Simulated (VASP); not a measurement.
# A VASP study of CdCu (PBE + D3(BJ)): structure first, properties next

What structure does CdCu take at this level, and what are its properties? The steps: relaxing cell and atoms (PBE + D3(BJ)), second relaxation, single point with fields (PBE + D3(BJ)), band structure (PBE + D3(BJ)), density of states (PBE + D3(BJ)), bands along the symmetry lines (PBE + D3(BJ) + SOC) and elastic constants (PBE + D3(BJ)). The cell is invented: it takes the structure of a Materials Project entry for CdAg (space group 166 there), with some of its atoms replaced by other elements, volume scaled by an estimate. It may not be a known or stable phase.

Main program and level: VASP 6.6.1; PBE with D3(BJ); plane waves and PAW (Cd, Cu), in the first sound run; inputs show where later runs differ.

## (1) Starting point

Before any relaxation, the start is as follows. Symmetry: R-3m, No. 166, trigonal system. The conventional cell has a = 2.854 Å, b = 2.854 Å, c = 13.553 Å, α = 90.00°, β = 90.00°, γ = 120.00°. Nearest to Cd lie 6 Cu at 2.80 Å and 6 Cd at 2.85 Å. Cu has 6 Cd at 2.80 Å and 6 Cu at 2.85 Å nearest. It derives from CdAg. it takes the structure of a Materials Project entry for CdAg (space group 166 there), with some of its atoms replaced by other elements, volume scaled by an estimate. Farther neighbours are not listed.

Structure file:

```cif
data_structure
_symmetry_space_group_name_H-M 'R-3m:H'
_symmetry_Int_Tables_number 166
_cell_length_a 2.8536
_cell_length_b 2.8536
_cell_length_c 13.5531
_cell_angle_alpha 90.000
_cell_angle_beta 90.000
_cell_angle_gamma 120.000
_cell_volume 95.58
loop_
_atom_site_label
_atom_site_type_symbol
_atom_site_symmetry_multiplicity
_atom_site_Wyckoff_symbol
_atom_site_fract_x
_atom_site_fract_y
_atom_site_fract_z
_atom_site_occupancy
Cd1 Cd 3 b 0.66667 0.33333 0.83333 1
Cu1 Cu 3 a 0.00000 0.00000 0.00000 1
```

## (2) Relaxing cell and atoms (PBE + D3(BJ))

The start need not lie at this functional's minimum. ISIF = 3 frees volume, shape and positions, and EDIFFG sets the threshold on forces and stress at which the search stops. PBE, the usual starting point, adds the gradient of the density. A dispersion term adds the long-range attraction that semilocal functionals lack. D3 with Becke-Johnson damping keeps a finite attraction at short range.

INCAR reads:

```
SYSTEM = CdCu
PREC = Accurate
ENCUT = 400
EDIFF = 1E-06
NELM = 100
ISMEAR = 0
SIGMA = 0.05
LREAL = .FALSE.
ALGO = Normal
GGA = PE
IVDW = 12
LORBIT = 11
LWAVE = .FALSE.
LCHARG = .FALSE.
IBRION = 2
NSW = 60
ISIF = 3
EDIFFG = -0.01
```

POSCAR reads:

```
CdCu
1.0
    1.4267900000      0.8237580000      4.5176890000
   -1.4267900000      0.8237580000      4.5176890000
    0.0000000000     -1.6475160000      4.5176890000
Cd Cu
1 1
Direct
    0.5000000000      0.5000000000      0.5000000000
    0.0000000000      0.0000000000      0.0000000000
```

KPOINTS reads:

```
Automatic mesh
0
Gamma
9 9 9
0 0 0
```

Potentials, in the order of the species: Cd and Cu (PBE family, release 64).

Run with:

```bash
$ mpirun -np 1 vasp_std
```

The program printed:

```text
[banner, memory and clock lines left out]
running    1 mpi-ranks, on    1 nodes
 distrk:  each k-point on    1 cores,    1 groups
 distr:  one band on    1 cores,    1 groups

 POSCAR found type information on POSCAR CdCu
 POSCAR found :  2 types and       2 ions
 LDA part: xc-table for (Slater+PW92), standard interpolation
 POSCAR, INCAR and KPOINTS ok, starting setup
 FFT: planning ... GRIDC
 FFT: planning ... GRID_SOFT
 FFT: planning ... GRID
 WAVECAR not read
 entering main loop
       N       E                     dE             d eps       ncg     rms          rms(c)
DAV:   1     0.134338873604E+03    0.13434E+03   -0.10252E+04  2654   0.174E+03
DAV:   2    -0.956882482563E+00   -0.13530E+03   -0.13075E+03  2592   0.339E+02
DAV:   3    -0.489167273346E+01   -0.39348E+01   -0.39202E+01  3145   0.752E+01
DAV:   4    -0.491832641935E+01   -0.26654E-01   -0.26652E-01  2949   0.550E+00
DAV:   5    -0.491875133422E+01   -0.42491E-03   -0.42491E-03  3592   0.718E-01    0.928E+00
DAV:   6    -0.481299734707E+01    0.10575E+00   -0.12299E+01  2550   0.751E+01    0.536E+00
DAV:   7    -0.419087824873E+01    0.62212E+00   -0.30664E+00  2949   0.468E+01    0.371E+00
DAV:   8    -0.419093291842E+01   -0.54670E-04   -0.11056E-01  3786   0.405E+00    0.176E+00
DAV:   9    -0.418188179587E+01    0.90511E-02   -0.98554E-02  2992   0.695E+00    0.307E-01
DAV:  10    -0.418049131172E+01    0.13905E-02   -0.15321E-02  3026   0.283E+00    0.999E-02
DAV:  11    -0.418032481211E+01    0.16650E-03   -0.14282E-03  3209   0.838E-01    0.444E-02
DAV:  12    -0.418032156626E+01    0.32458E-05   -0.26052E-05  3756   0.769E-02    0.252E-02
DAV:  13    -0.418031814295E+01    0.34233E-05   -0.13833E-05  3247   0.783E-02    0.510E-03
DAV:  14    -0.418031797402E+01    0.16894E-06   -0.96743E-07  1681   0.217E-02
   1 F= -.52000938E+01 E0= -.51999719E+01  d E =-.520009E+01
 curvature:   0.00 expect dE= 0.000E+00 dE for cont linesearch  0.000E+00
 trial: gam= 0.00000 g(F)=  0.378E-59 g(S)=  0.164E-01 ort = 0.000E+00 (trialstep = 0.100E+01)
 search vector abs. value=  0.164E-01
 bond charge predicted
       N       E                     dE             d eps       ncg     rms          rms(c)
DAV:   1    -0.435431423777E+01   -0.17400E+00   -0.43673E+00  2662   0.340E+01    0.328E+00
DAV:   2    -0.425246585630E+01    0.10185E+00   -0.15628E+00  2620   0.267E+01    0.174E+00
DAV:   3    -0.418220649383E+01    0.70259E-01   -0.45700E-01  2935   0.163E+01    0.114E+00
DAV:   4    -0.417148118002E+01    0.10725E-01   -0.17377E-02  3763   0.245E+00    0.520E-01
DAV:   5    -0.416838435427E+01    0.30968E-02   -0.39598E-03  3859   0.110E+00    0.849E-02
DAV:   6    -0.416837747415E+01    0.68801E-05   -0.22089E-04  3373   0.222E-01    0.413E-02
DAV:   7    -0.416837838220E+01   -0.90804E-06   -0.94890E-06  3650   0.508E-02
   2 F= -.52086327E+01 E0= -.52083947E+01  d E =-.853882E-02
[...]
3 F= -.52086594E+01 E0= -.52084183E+01  d E =-.856561E-02
[...]
4 F= -.52101199E+01 E0= -.52099408E+01  d E =-.146042E-02
[...]
5 F= -.52101204E+01 E0= -.52099417E+01  d E =-.146097E-02
[...]
6 F= -.52099751E+01 E0= -.52098101E+01  d E =0.145352E-03
 trial-energy change:    0.000145  1 .order    0.000043   -0.000348    0.000434
 step:   0.2874(harm=  0.4490)  dis= 0.00000  next Energy=    -5.210168 (dE=-0.473E-04)
 bond charge predicted
       N       E                     dE             d eps       ncg     rms          rms(c)
DAV:   1    -0.418179694641E+01   -0.88270E-02   -0.85479E-02  2550   0.598E+00    0.542E-01
DAV:   2    -0.417910143940E+01    0.26955E-02   -0.47632E-02  2578   0.479E+00    0.290E-01
DAV:   3    -0.417713422980E+01    0.19672E-02   -0.14730E-02  2767   0.279E+00    0.179E-01
DAV:   4    -0.417695904630E+01    0.17518E-03   -0.37856E-04  3670   0.381E-01    0.942E-02
DAV:   5    -0.417689543118E+01    0.63615E-04   -0.82335E-05  3887   0.177E-01    0.155E-02
DAV:   6    -0.417689297018E+01    0.24610E-05   -0.26309E-06  2758   0.215E-02    0.326E-03
DAV:   7    -0.417689311668E+01   -0.14650E-06   -0.13099E-07  1380   0.464E-03
   7 F= -.52101313E+01 E0= -.52099566E+01  d E =-.108961E-04
 curvature:  -0.21 expect dE=-0.339E-05 dE for cont linesearch -0.762E-06
 trial: gam= 0.00000 g(F)=  0.415E-59 g(S)=  0.165E-04 ort =-0.358E-04 (trialstep = 0.864E+00)
 search vector abs. value=  0.165E-04
 reached required accuracy - stopping structural energy minimisation
```

It took 3.2 min on 1 MPI rank of Intel Xeon Platinum 8488C (Sapphire Rapids), shared host; peak memory 0.21 GiB.

Lines that name or quote the potential files are left out of all logs, and their timing lines are given in words.

OUTCAR, selected parts (step 2):

```text
ion  position               nearest neighbor table
   1  0.500  0.500  0.500-   2 2.80   2 2.80   2 2.80   2 2.80   2 2.80   2 2.80
   2  0.000  0.000  0.000-   1 2.80   1 2.80   1 2.80   1 2.80   1 2.80   1 2.80

  LATTYP: Found a trigonal (rhomboedric) cell.
 ALAT       =     4.8087234114
 COS(alpha) =     0.8239277889

 Subroutine GETGRP returns: Found 12 space group operations
 (whereof 12 operations were pure point group operations)

The static configuration has the point symmetry D_3d.

 Found     85 irreducible k-points:

   k-points           NKPTS =     85   k-points in BZ     NKDIM =     85   number of bands    NBANDS=     15

   dimension x,y,z NGX =    32 NGY =   32 NGZ =   32
   dimension x,y,z NGXF=    64 NGYF=   64 NGZF=   64

   ENCUT  =  400.0 eV  29.40 Ry    5.42 a.u.   7.84  7.84  7.84*2*pi/ulx,y,z

   NELECT =      23.0000    total number of electrons

 k-points in reciprocal lattice and weights: Automatic mesh
   0.00000000  0.00000000  0.00000000       0.001
   0.11111111 -0.00000000  0.00000000       0.008
   0.22222222 -0.00000000  0.00000000       0.008
   0.33333333 -0.00000000  0.00000000       0.008
   0.44444444 -0.00000000  0.00000000       0.008
   0.11111111  0.11111111  0.00000000       0.008
   0.22222222  0.11111111  0.00000000       0.016
   0.33333333  0.11111111  0.00000000       0.016
   0.44444444  0.11111111  0.00000000       0.016
[...]
0.44444444  0.44444444  0.44444444       0.003
  -0.44444444  0.44444444  0.44444444       0.008

 Edisp (eV)   -1.03701

 average (electrostatic) potential at core
       1 -37.3672       2 -66.2496

 E-fermi :   5.2035

 k-point     1 :       0.0000    0.0000    0.0000
  band No.  band energies     occupation
    ...
      8       2.3259      2.00000
      9       2.3259      2.00000
     10       2.6847      2.00000
     11       2.6847      2.00000
     12       3.5197      2.00000
     13       7.0374      0.00000
     14      20.2387      0.00000
     15      20.8837      0.00000

 k-point     2 :       0.1111   -0.0000    0.0000
  band No.  band energies     occupation
    ...
      8       2.2403      2.00000
      9       2.3473      2.00000
     10       2.4035      2.00000
     11       2.6567      2.00000
     12       4.2231      2.00000
     13       7.2931      0.00000
     14      17.6405      0.00000
     15      19.8407      0.00000

 k-point     3 :       0.2222   -0.0000    0.0000
  band No.  band energies     occupation
    ...
      7       1.6781      2.00000
      8       1.9807      2.00000
      9       2.2164      2.00000
     10       2.5816      2.00000
     11       2.6094      2.00000
     12       5.3492      0.00004
     13       8.2513      0.00000
     14      13.2861      0.00000
     15      16.9983      0.00000

 Edisp (eV)   -1.03324

  Total       0.01806     0.01806    -0.00550     0.00000     0.00000     0.00000
  in kB       0.91939     0.91939    -0.28026     0.00000     0.00000     0.00000
  external pressure =        0.52 kB  Pullay stress =        0.00 kB

  energy-cutoff  :      400.00
  volume of cell :       31.47
      direct lattice vectors                 reciprocal lattice vectors
     1.435499805  0.828786616  4.408104208     0.348310740  0.201097199  0.075618297
    -1.435499805  0.828786616  4.408104208    -0.348310740  0.201097199  0.075618297
     0.000000000 -1.657573232  4.408104208     0.000000000 -0.402194397  0.075618297

 POSITION                                       TOTAL-FORCE (eV/Angst)
 -----------------------------------------------------------------------------------
      0.00000      0.00000      6.61216        -0.000000      0.000000      0.000000
     -0.00000     -0.00000      0.00000         0.000000     -0.000000     -0.000000
 -----------------------------------------------------------------------------------
    total drift:                               -0.000000     -0.000000     -0.000000

  FREE ENERGIE OF THE ION-ELECTRON SYSTEM (eV)
  ---------------------------------------------------
  free  energy   TOTEN  =        -5.2101313197 eV

  energy  without entropy=       -5.2097819572  energy(sigma->0) =       -5.20995664

 reached required accuracy - stopping structural energy minimisation

 total charge
# of ion       s       p       d       tot
------------------------------------------
    1        0.529   0.426   9.477  10.432
    2        0.390   0.292   9.203   9.884
--------------------------------------------------
tot          0.918   0.718  18.680  20.316

[... 3 further parts left out ...]
```

CONTCAR:

```
CdCu
   1.00000000000000
     1.4354998052166674    0.8287866158862295    4.4081042076246399
    -1.4354998052166674    0.8287866158862295    4.4081042076246399
     0.0000000000000000   -1.6575732317724590    4.4081042076246399
  Cd              Cu
     1     1
Direct
     0.5000000000000000    0.5000000000000000    0.5000000000000000
     0.0000000000000000    0.0000000000000000    0.0000000000000000
```

This run has no spin polarisation. Its electron count is odd, so without a moment it is a metal by construction. The k-mesh is coarse for a metal. Dispersion corrections of this kind ignore metallic screening and tend to overbind metals. The run keeps the 12 symmetry operations of its start, so it cannot find a distortion of lower symmetry.

The steps of the relaxation:

```tsv
step	energy less that of the first step (eV)	largest force (eV/Å)	pressure (GPa)	volume (Å³)
1	0.0000	0.0000	-1.31	31.86
2	-0.0085	0.0000	0.86	31.26
3	-0.0086	0.0000	0.80	31.24
4	-0.0100	0.0000	-0.10	31.51
5	-0.0100	0.0000	-0.34	31.51
6	-0.0099	0.0000	0.45	31.36
7	-0.0100	0.0000	0.05	31.47
```

```tsv
conventional cell, symmetrised	before	after	change
a (Å)	2.854	2.871	+0.6 %
b (Å)	2.854	2.871	+0.6 %
c (Å)	13.553	13.224	-2.4 %
volume (Å³/atom)	15.93	15.73	-1.2 %
```

The relaxed structure:

```xyz
2
Lattice="1.4355 0.8288 4.4081 -1.4355 0.8288 4.4081 0.0000 -1.6576 4.4081" Properties=species:S:1:pos:R:3 pbc="T T T"
Cd    0.0000    0.0000    6.6122
Cu    0.0000    0.0000    0.0000
```

Numbers from this step:

```yaml
electrons: 23
bands: 15
irreducible_k_points: 85
symmetry_operations: 12
free_energy_toten: -5.210 eV
energy_at_zero_smearing: -5.210 eV
fermi_energy: 5.204 eV
pressure: 0.05195 GPa
metallic: yes
scf_cycles_over_all_ionic_steps: 50
```

It ends with forces that vanish by symmetry and a pressure of 0.05 GPa.

(Continued in part 2 of 4.)

[Lines on the potential files, build, host, timing and source positions are cut from VASP's logs without a mark.]

[Logs are printed without paths, hosts, clocks, repeated set-up lines and the standing remarks that a program may print on its own settings, such as how far it seeks lower states.]

[Hosts, paths, dates, database ids (printed as entryN), source tags and the programs' standing remarks are cut or masked in the printed files.]

[A measured line is paired with the nearest computed mode of its activity, which favours agreement.]

[In band tables of VASP the shares of atoms and orbitals are scaled to a sum of 1 inside the atoms' spheres.]
